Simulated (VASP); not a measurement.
# MnO2 (P-3m1) in VASP: further runs

The runs below take MnO2 through single point, with PBE+U.

Program: VASP 6.6.1. These are calculated values, not measurements. Logs are shortened: lines on timing, memory, paths and dates and some standing lists are left out, and cuts for length are marked.

### Step 1. The cell of the first run

The structure is trigonal, space group P-3m1 (No. 164). The conventional cell has a = 2.919 Å, b = 2.919 Å, c = 5.319 Å, α = 90.00°, β = 90.00°, γ = 120.00°. Mn (site symmetry -3m) has 6 O at 1.94 Å within 2.6 Å. O (site symmetry 3m) has 3 Mn at 1.94 Å and 3 O at 2.54 Å within 2.6 Å.

### Step 2. Single point, PBE+U, collinear spin, ferromagnetic start (13.09 Å³/atom)

File INCAR:

```
SYSTEM = MnO2
PREC = Accurate
ENCUT = 520
EDIFF = 1E-6
ISMEAR = 0
SIGMA = 0.05
LREAL = .False.
LASPH = .True.
NELM = 150
ALGO = Normal
ISIF = 2
LWAVE = .False.
LCHARG = .False.
ISPIN = 2
MAGMOM = 3.15 -0.15 -0.15
LORBIT = 11
LMAXMIX = 4
LDAU = .True.
LDAUTYPE = 2
LDAUL = 2 -1
LDAUU = 3.9 0
LDAUJ = 0 0
LDAUPRINT = 1
GGA = PE
NBANDS = 24
```

File KPOINTS:

```
regular mesh
0
Gamma
  10 10 6
  0 0 0
```

File POSCAR:

```
MnO2
1.0
    2.9192220346      0.0000000000      0.0000000000
   -1.4596110173      2.5281204413      0.0000000000
    0.0000000000      0.0000000000      5.3194381920
Mn O
1 2
Direct
    0.0000000000      0.0000000000      0.0000000000
    0.3333333333      0.6666666667      0.1790475199
    0.6666666667      0.3333333333      0.8209524801
```

Potentials or basis: VASP PAW PBE potentials, release 64 (Mn_pv, O).

Launch:

```
$ cat potpaw_PBE.64/Mn_pv/POTCAR potpaw_PBE.64/O/POTCAR > POTCAR
$ mpirun -np 1 vasp_std > vasp.out
```

OUTCAR:

```text
SYSTEM = MnO2
   PREC = Accurate
   ENCUT = 520
   EDIFF = 1E-6
   ISMEAR = 0
   LREAL = .False.
   LASPH = .True.
   NELM = 150
   ISIF = 2
   ISPIN = 2
   LORBIT = 11
   GGA = PE

 ion  position               nearest neighbor table
   1  0.000  0.000  0.000-   2 1.94   3 1.94   3 1.94   2 1.94   3 1.94   2 1.94
   2  0.333  0.667  0.179-   1 1.94   1 1.94   1 1.94
   3  0.667  0.333  0.821-   1 1.94   1 1.94   1 1.94

  LATTYP: Found a hexagonal cell.
 ALAT       =     2.9192220346
 C/A-ratio  =     1.8222108935

  Lattice vectors:

 A1 = (   2.9192220346,   0.0000000000,   0.0000000000)
 A2 = (  -1.4596110173,   2.5281204413,   0.0000000000)
 A3 = (   0.0000000000,   0.0000000000,   5.3194381920)

Analysis of symmetry for initial positions (statically):
=====================================================================
 Subroutine PRICEL returns:
 Original cell was already a primitive cell.

 Routine SETGRP: Setting up the symmetry group for a
 hexagonal supercell.

 Subroutine GETGRP returns: Found 12 space group operations
 (whereof 12 operations were pure point group operations)
 out of a pool of 24 trial point group operations.

The static configuration has the point symmetry D_3d.

Analysis of symmetry for dynamics (positions and initial velocities):
=====================================================================
 Subroutine PRICEL returns:
 Original cell was already a primitive cell.

 Routine SETGRP: Setting up the symmetry group for a
 hexagonal supercell.

 Subroutine GETGRP returns: Found 12 space group operations
 (whereof 12 operations were pure point group operations)
 out of a pool of 24 trial point group operations.

The dynamic configuration has the point symmetry D_3d.

Analysis of structural, dynamic, and magnetic symmetry:
=====================================================================
 Subroutine PRICEL returns:
 Original cell was already a primitive cell.

 Routine SETGRP: Setting up the symmetry group for a
 hexagonal supercell.

 Subroutine GETGRP returns: Found 12 space group operations
 (whereof 12 operations were pure point group operations)
 out of a pool of 24 trial point group operations.

The overall configuration has the point symmetry D_3d.

 Subroutine INISYM returns: Found 12 space group operations
 (whereof 12 operations are pure point group operations),
 and found     1 'primitive' translations

----------------------------------------------------------------------------------------

                                     Primitive cell

  volume of cell :      39.2582

  direct lattice vectors                    reciprocal lattice vectors
     2.919222035  0.000000000  0.000000000     0.342557020  0.197775388  0.000000000
    -1.459611017  2.528120441  0.000000000     0.000000000  0.395550775  0.000000000
     0.000000000  0.000000000  5.319438192     0.000000000  0.000000000  0.187989777

  length of vectors
     2.919222035  2.919222035  5.319438192     0.395550775  0.395550775  0.187989777

  position of ions in fractional coordinates (direct lattice)
     0.000000000  0.000000000  0.000000000
     0.333333333  0.666666667  0.179047520
     0.666666667  0.333333333  0.820952480

  ion indices of the primitive-cell ions
   primitive index   ion index
                 1           1
                 2           2
                 3           3

----------------------------------------------------------------------------------------

 KPOINTS: regular mesh

Automatic generation of k-mesh.
 Grid dimensions read from file:
 generate k-points for:   10   10    6

 Generating k-lattice:

  Cartesian coordinates                     Fractional coordinates (reciprocal lattice)
     0.034255702  0.019777539  0.000000000     0.100000000  0.000000000  0.000000000
     0.000000000  0.039555078  0.000000000     0.000000000  0.100000000  0.000000000
     0.000000000  0.000000000  0.031331630     0.000000000  0.000000000  0.166666667

  Length of vectors
     0.039555078  0.039555078  0.031331630

  Shift w.r.t. Gamma in fractional coordinates (k-lattice)
     0.000000000  0.000000000  0.000000000

 Subroutine IBZKPT returns following result:
 ===========================================

 Found     72 irreducible k-points:

 Following reciprocal coordinates:
            Coordinates               Weight
  0.000000  0.000000  0.000000      1.000000
  0.100000  0.000000  0.000000      6.000000
  0.200000  0.000000  0.000000      6.000000
  0.300000 -0.000000  0.000000      6.000000
  0.400000 -0.000000  0.000000      6.000000
  0.500000 -0.000000  0.000000      3.000000
[... 16 lines left out ...]
  0.000000  0.400000  0.166667      6.000000
  0.500000 -0.000000  0.166667      6.000000
 [... further k-points ...]
   k-points           NKPTS =     72   k-points in BZ     NKDIM =     72   number of bands    NBANDS=     24
   number of dos      NEDOS =    301   number of ions     NIONS =      3
   total plane-waves  NPLWV =  23040
   dimension x,y,z NGX =    24 NGY =   24 NGZ =   40
   dimension x,y,z NGXF=    48 NGYF=   48 NGZF=   80
   ions per type =               1   2
   NGX,Y,Z   is equivalent  to a cutoff of  13.67, 13.67, 12.50 a.u.
   NGXF,Y,Z  is equivalent  to a cutoff of  27.34, 27.34, 25.00 a.u.
 SYSTEM =  MnO2
   PREC   = accura    normal or accurate (medium, high low for compatibility)
   ISTART =      0    job   : 0-new  1-cont  2-samecut
   ICHARG =      2    charge: 1-file 2-atom 10-const
   ISPIN  =      2    spin polarized calculation?
   LNONCOLLINEAR =      F non collinear calculations
   LSORBIT =      F    spin-orbit coupling
   LASPH  =      T    aspherical Exc in radial PAW
   ENCUT  =  520.0 eV  38.22 Ry    6.18 a.u.   5.43  5.43  9.89*2*pi/ulx,y,z
   NELM   =    150;   NELMIN=  2; NELMDL= -5     # of ELM steps
   EDIFF  = 0.1E-05   stopping-criterion for ELM
   LREAL  =      F    real-space projection
   EDIFFG = 0.1E-04   stopping-criterion for IOM
   NSW    =      0    number of steps for IOM
   IBRION =     -1    ionic relax: 0-MD 1-quasi-New 2-CG
   NFREE  =      0    steps in history (QN), initial steepest desc. (CG)
   ISIF   =      2    stress and relaxation
   ISYM   =      2    0-nonsym 1-usesym 2-fastsym
   POTIM  = 0.5000    time-step for ionic-motion
   TEBEG  =    0.0;   TEEND  =   0.0 temperature during run
   PSTRESS=    0.0 pullay stress
   NELECT =      25.0000    total number of electrons
   NUPDOWN=      -1.0000    fix difference up-down
   EMIN   =  10.00;   EMAX   =-10.00  energy-range for DOS
   EFERMI =   0.00;   METHOD = LEGACY
   ISMEAR =     0;   SIGMA  =   0.05  broadening in eV -4-tet -1-fermi 0-gaus
   EFERMI_NEDOS =   21; number of points for ismear=-14 and -15
   IALGO  =     38    algorithm
   IMIX   =      4    mixing-type and parameters
     AMIX     =   0.40;   BMIX     =  1.00
     AMIX_MAG =   1.60;   BMIX_MAG =  1.00
  volume/ion in A,a.u.               =      13.09        88.31
  Fermi-wavevector in a.u.,A,eV,Ry     =   1.408460  2.661604 26.990700  1.983760
  Thomas-Fermi vector in A             =   2.530616
   LORBIT       =     11    0 simple, 1 ext, 2 COOP (PROOUT), +10 PAW based schemes
 LDA+U is selected, type is set to LDAUTYPE =  2
   angular momentum for each species LDAUL =     2   -1
   U (eV)           for each species LDAUU =   3.9  0.0
   J (eV)           for each species LDAUJ =   0.0  0.0
   GGA     = PE    functional components
   LHFCALC =     F    Hartree Fock is set to
   AEXX    =    0.0000 exact exchange contribution
   IVDW    =     0    specifies the selected vdW correction
   LEPSILON=     F    determine dielectric tensor
   LRPA    =     F    only Hartree local field effects (RPA)
 spin polarized calculation
 Gauss-broadening in eV      SIGMA  =   0.05
  energy-cutoff  :      520.00
  volume of cell :       39.26
 maximum number of plane-waves:      1094
 NGX is ok and might be reduce to    24
   NGX = 11   NGY = 11   NGZ = 19

atom =   1  type =  1  l = 2

 onsite density matrix

spin component  1

  0.7901  0.0000 -0.0000  0.1990 -0.0000
  0.0000  0.7334  0.0000 -0.0000  0.1990
 -0.0000  0.0000  0.9610  0.0000  0.0000
  0.1990 -0.0000  0.0000  0.7334  0.0000
 -0.0000  0.1990  0.0000  0.0000  0.7901

spin component  2

  0.1842  0.0000  0.0000 -0.1168 -0.0000
  0.0000  0.2000 -0.0000 -0.0000 -0.1168
  0.0000 -0.0000  0.0734 -0.0000  0.0000
 -0.1168 -0.0000 -0.0000  0.2000 -0.0000
 -0.0000 -0.1168  0.0000 -0.0000  0.1842

 occupancies and eigenvectors

  o =  0.0734  v =  0.0000  0.0000  0.0000  0.0000  0.0000 -0.0000 -0.0000  1.0000 -0.0000 -0.0000      0.0000  0.0000  0.0000  0.0000  0.0000  0.0000  0.0000  0.0000  0.0000  0.0000
  o =  0.0750  v =  0.0000  0.0000  0.0000  0.0000  0.0000 -0.7306 -0.0000 -0.0000 -0.6828 -0.0000      0.0000  0.0000  0.0000  0.0000  0.0000  0.0000  0.0000  0.0000  0.0000  0.0000
  o =  0.0750  v =  0.0000  0.0000  0.0000  0.0000  0.0000  0.0000 -0.6828 -0.0000  0.0000 -0.7306      0.0000  0.0000  0.0000  0.0000  0.0000  0.0000  0.0000  0.0000  0.0000  0.0000
  o =  0.3092  v =  0.0000  0.0000  0.0000  0.0000  0.0000  0.6828  0.0000  0.0000 -0.7306 -0.0000      0.0000  0.0000  0.0000  0.0000  0.0000  0.0000  0.0000  0.0000  0.0000  0.0000
  o =  0.3092  v =  0.0000  0.0000  0.0000  0.0000  0.0000  0.0000 -0.7306  0.0000 -0.0000  0.6828      0.0000  0.0000  0.0000  0.0000  0.0000  0.0000  0.0000  0.0000  0.0000  0.0000
  o =  0.5607  v = -0.6553  0.0000 -0.0000  0.7554 -0.0000  0.0000  0.0000  0.0000  0.0000  0.0000      0.0000  0.0000  0.0000  0.0000  0.0000  0.0000  0.0000  0.0000  0.0000  0.0000
  o =  0.5607  v =  0.0000 -0.7554 -0.0000  0.0000  0.6553  0.0000  0.0000  0.0000  0.0000  0.0000      0.0000  0.0000  0.0000  0.0000  0.0000  0.0000  0.0000  0.0000  0.0000  0.0000
  o =  0.9610  v =  0.0000 -0.0000  1.0000  0.0000 -0.0000  0.0000  0.0000  0.0000  0.0000  0.0000      0.0000  0.0000  0.0000  0.0000  0.0000  0.0000  0.0000  0.0000  0.0000  0.0000
  o =  0.9627  v = -0.7554  0.0000  0.0000 -0.6553  0.0000  0.0000  0.0000  0.0000  0.0000  0.0000      0.0000  0.0000  0.0000  0.0000  0.0000  0.0000  0.0000  0.0000  0.0000  0.0000
  o =  0.9627  v =  0.0000  0.6553  0.0000 -0.0000  0.7554  0.0000  0.0000  0.0000  0.0000  0.0000      0.0000  0.0000  0.0000  0.0000  0.0000  0.0000  0.0000  0.0000  0.0000  0.0000

 number of electron      25.0000016 magnetization       3.0000533

 Free energy of the ion-electron system (eV)
  ---------------------------------------------------
  ext. energy  EPLUGINS =         0.00000000
  ---------------------------------------------------
  free energy    TOTEN  =       -21.25902295 eV

  energy without entropy =      -21.25902295  energy(sigma->0) =      -21.25902295

 E-fermi :   1.0749     XC(G=0):  -9.5551

 val. band max:        0.7341866782   @ k =   0.2000   0.1000   0.0000
 cond. band min:       2.5544091928   @ k =   0.0000   0.3000   0.3333
 fundamental gap:      1.8202225146
 Fermi energy:         1.0749356841

 spin component 1

 k-point     1 :       0.0000    0.0000    0.0000
  band No.  band energies     occupation
      1     -49.2985      1.00000
      2     -49.2985      1.00000
      3     -49.2985      1.00000
      4     -17.6301      1.00000
      5     -15.5110      1.00000
      6      -5.1585      1.00000
[... 637 lines left out ...]
     23      21.4695      0.00000
     24      22.7770      0.00000

 [... further k-points ...]

 spin component 2

 k-point     1 :       0.0000    0.0000    0.0000
  band No.  band energies     occupation
      1     -45.8145      1.00000
      2     -45.8145      1.00000
      3     -45.6208      1.00000
      4     -17.7087      1.00000
      5     -15.7132      1.00000
      6      -3.1667      1.00000
[... 637 lines left out ...]
     23      22.1355      0.00000
     24      23.1310      0.00000

 [... further k-points ...]

------------------------ aborting loop because EDIFF is reached ----------------------------------------

  FORCE on cell =-STRESS in cart. coord.  units (eV):
  Direction    XX          YY          ZZ          XY          YZ          ZX
  --------------------------------------------------------------------------------------
  -------------------------------------------------------------------------------------
  Total        0.1154414      0.1154414      0.1526503      0.0000000      0.0000000      0.0000000
  in kB        4.7113066      4.7113066      6.2298482      0.0000000      0.0000000      0.0000000
  external PRESSURE =       5.2174872 kB  Pullay stress =       0.0000000 kB

 VOLUME and BASIS-vectors are now :
 -----------------------------------------------------------------------------
  energy-cutoff  :      520.00
  volume of cell :       39.26
      direct lattice vectors                 reciprocal lattice vectors
     2.919222035  0.000000000  0.000000000     0.342557020  0.197775388  0.000000000
    -1.459611017  2.528120441  0.000000000     0.000000000  0.395550775  0.000000000
     0.000000000  0.000000000  5.319438192     0.000000000  0.000000000  0.187989777

 POSITION                                       TOTAL-FORCE (eV/Angst)
 -----------------------------------------------------------------------------------
      0.00000      0.00000      0.00000         0.000000      0.000000      0.000000
     -0.00000      1.68541      0.95243        -0.000000     -0.000000      0.082974
      1.45961      0.84271      4.36701         0.000000      0.000000     -0.082974
 -----------------------------------------------------------------------------------
    total drift:                               -0.000000     -0.000000      0.000000

  FREE ENERGIE OF THE ION-ELECTRON SYSTEM (eV)
  ---------------------------------------------------
  free  energy   TOTEN  =       -21.2590229514 eV

  energy  without entropy=      -21.2590229514  energy(sigma->0) =      -21.25902295

 total charge

# of ion       s       p       d       tot
------------------------------------------
    1        0.342   6.434   4.820  11.596
    2        1.582   3.403   0.000   4.984
    3        1.582   3.403   0.000   4.984
--------------------------------------------------
tot          3.505  13.240   4.820  21.564

 magnetization (x)

# of ion       s       p       d       tot
------------------------------------------
    1        0.032   0.042   3.163   3.237
    2        0.002  -0.128   0.000  -0.126
    3        0.002  -0.128   0.000  -0.126
--------------------------------------------------
tot          0.036  -0.215   3.163   2.984
```

It took 68 s on 1 thread of Intel Xeon 6975P-C (Granite Rapids), shared host; peak memory 0.23 GiB.

What came out:

```yaml
Free_energy: -21.2590 eV
Pressure: 0.5 GPa
Largest_force: 0.083 eV/Å
Band_gap_on_the_k_mesh: 1.82 eV (least direct gap 2.00 eV)
Net_moment: 3.00 μB per cell
Site_moments: Mn +3.24; O -0.13 μB
Valence_electrons_inside_the_program's_atomic_spheres: Mn 11.60; O 4.98
```

Forces on the atoms (eV/Å):
```
Mn   0.000  0.000  0.000
O    0.000  0.000  0.083
O    0.000  0.000 -0.083
```

Eigenvalues of the final occupation matrices:
```csv
site,spin,trace,eigenvalues
site 1 d,1,4.01,0.56 0.56 0.96 0.96 0.96
site 1 d,2,0.84,0.07 0.08 0.08 0.31 0.31
```

Caveat: a cell with one magnetic atom can't hold antiferromagnetic order, which such compounds often take. A k mesh can miss the band edges.

### Step 3. Single point, PBE+U, collinear spin, ferromagnetic start (13.19 Å³/atom)

This run uses another cell than the first one, of 13.19 Å³/atom.

File INCAR:

```
SYSTEM = MnO2
  PREC = Accurate
  ENCUT = 520
  EDIFF = 1E-6
  ISMEAR = 0
  SIGMA = 0.05
  LREAL = .FALSE.
  LASPH = .TRUE.
  NELM = 150
  ALGO = Normal
  ISIF = 2
  LWAVE = .FALSE.
  LCHARG = .FALSE.
  ISPIN = 2
  MAGMOM = 3.14 -0.15 -0.15
  LORBIT = 11
  LMAXMIX = 4
  LDAU = .TRUE.
  LDAUTYPE = 2
  LDAUL = 2 -1
  LDAUU = 3.9 0
  LDAUJ = 0 0
  LDAUPRINT = 1
  GGA = PE
  NBANDS = 24
```

File KPOINTS:

```
Automatic mesh
0
G
  10 10 6
  0 0 0
```

File POSCAR:

```
MnO2
1.0
    2.9142683553      0.0000000000      0.0000000000
   -1.4571341777      2.5238304291      0.0000000000
    0.0000000000      0.0000000000      5.3794364501
Mn O
1 2
Direct
    0.0000000000      0.0000000000      0.0000000000
    0.3333333333      0.6666666667      0.1770422078
    0.6666666667      0.3333333333      0.8229577922
```

Potentials or basis: VASP PAW PBE potentials, release 64 (Mn_pv, O).

Launch:

```
$ cat potpaw_PBE.64/Mn_pv/POTCAR potpaw_PBE.64/O/POTCAR > POTCAR
$ mpirun -np 1 vasp_std > vasp.out
```

It took 68 s on 1 thread of Intel Xeon 6975P-C (Granite Rapids), shared host; peak memory 0.23 GiB.

It converged, with:

| Quantity | Value |
| --- | --- |
| Free energy | -21.2585 eV |
| Pressure | 1.0 GPa |
| Largest force | 0.120 eV/Å |
| Band gap on the k mesh | 1.86 eV (least direct gap 2.04 eV) |
| Net moment | 3.00 μB per cell |
| Site moments | Mn +3.23; O -0.12 μB |
| Valence electrons inside the program's atomic spheres | Mn 11.61; O 4.99 |

Forces on the atoms (eV/Å):
```
Mn   0.000  0.000  0.000
O    0.000  0.000  0.120
O    0.000  0.000 -0.120
```

Stress tensor (GPa, compression positive):
```
1.14 0.00 0.00
0.00 1.14 0.00
0.00 0.00 0.85
```

Levels at points of the mesh, in eV from the valence-band top:
Spin up:
| k point | band 12 | band 13 | band 14 | band 15 | band 16 | band 17 |
| --- | --- | --- | --- | --- | --- | --- |
| (0.00, 0.00, 0.00) | -0.48 | -0.45 | -0.45 | 3.18 | 3.18 | 7.18 |
| (0.50, 0.00, 0.00) | -1.93 | -1.41 | -1.10 | 2.35 | 3.03 | 12.01 |
| (0.00, 0.00, 0.50) | -0.47 | -0.45 | -0.45 | 3.19 | 3.19 | 8.92 |
| (0.50, 0.00, 0.50) | -1.92 | -1.48 | -0.92 | 2.35 | 3.01 | 11.56 |
Spin down:
| k point | band 9 | band 10 | band 11 | band 12 | band 13 | band 14 |
| --- | --- | --- | --- | --- | --- | --- |
| (0.00, 0.00, 0.00) | -0.67 | -0.67 | -0.65 | 3.06 | 3.06 | 4.37 |
| (0.50, 0.00, 0.00) | -2.05 | -1.93 | -1.21 | 3.13 | 3.68 | 3.95 |
| (0.00, 0.00, 0.50) | -1.15 | -0.67 | -0.67 | 3.06 | 3.06 | 4.40 |
| (0.50, 0.00, 0.50) | -2.04 | -1.91 | -1.04 | 3.14 | 3.67 | 3.95 |

Eigenvalues of the final occupation matrices:
```
    site  spin  trace               eigenvalues
site 1 d     1   4.01  0.56 0.56 0.96 0.96 0.96
site 1 d     2   0.85  0.07 0.08 0.08 0.31 0.31
```

Caveat: a cell with one magnetic atom can't hold antiferromagnetic order, which such compounds often take. A k mesh can miss the band edges.

(Continued in part 2 of 2.)
